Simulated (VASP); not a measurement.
Consider the following.

```
CELL_PARAMETERS angstrom
      1.82314    -3.15777     0.00000
      1.82314     3.15777     0.00000
      0.00000     0.00000     5.49657
ATOMIC_POSITIONS crystal
  Mn 0.00000 0.00000 0.50000
  Mn 0.00000 0.00000 0.00000
  As 0.33333 0.66667 0.25000
  As 0.66667 0.33333 0.75000
```
Starting moments (μB, in the order of the record's atoms Mn Mn As As): 2.9 2.9 -0.1 -0.1.

Calculation: PBE GGA, VASP's PBE PAW potentials (set 64) (plane waves; VASP). Run with 480 eV cut-off, 10×10×6 Γ-centred mesh, first-order Methfessel-Paxton smearing of 0.10 eV, potentials Mn_pv As.

Each relaxation starts from this cell; other phases were not tried.

The cell is relaxed at 10 GPa. What happens?

The volume per atom goes from 15.82 to 14.40 Å³ (-9.0 %), and the cell becomes a = 3.5372 Å, b = 3.5372 Å, c = 5.3171 Å, α = 90.00°, β = 90.00°, γ = 120.00°, space group P6_3/mmc.

The cell is relaxed at 15 GPa. What happens?

The volume per atom goes from 15.82 to 13.78 Å³ (-12.9 %), and the cell becomes a = b = 3.4771 Å, c = 5.2635 Å, α = β = 90.00°, γ = 120.00°, space group P6_3/mmc.

Failed runs are left out, and for metals the shear rows, which the mesh's noise covers.

The compound is MnAs in the NiAs type structure. The spin order is the one that the start imposed; others were not tried in this run.
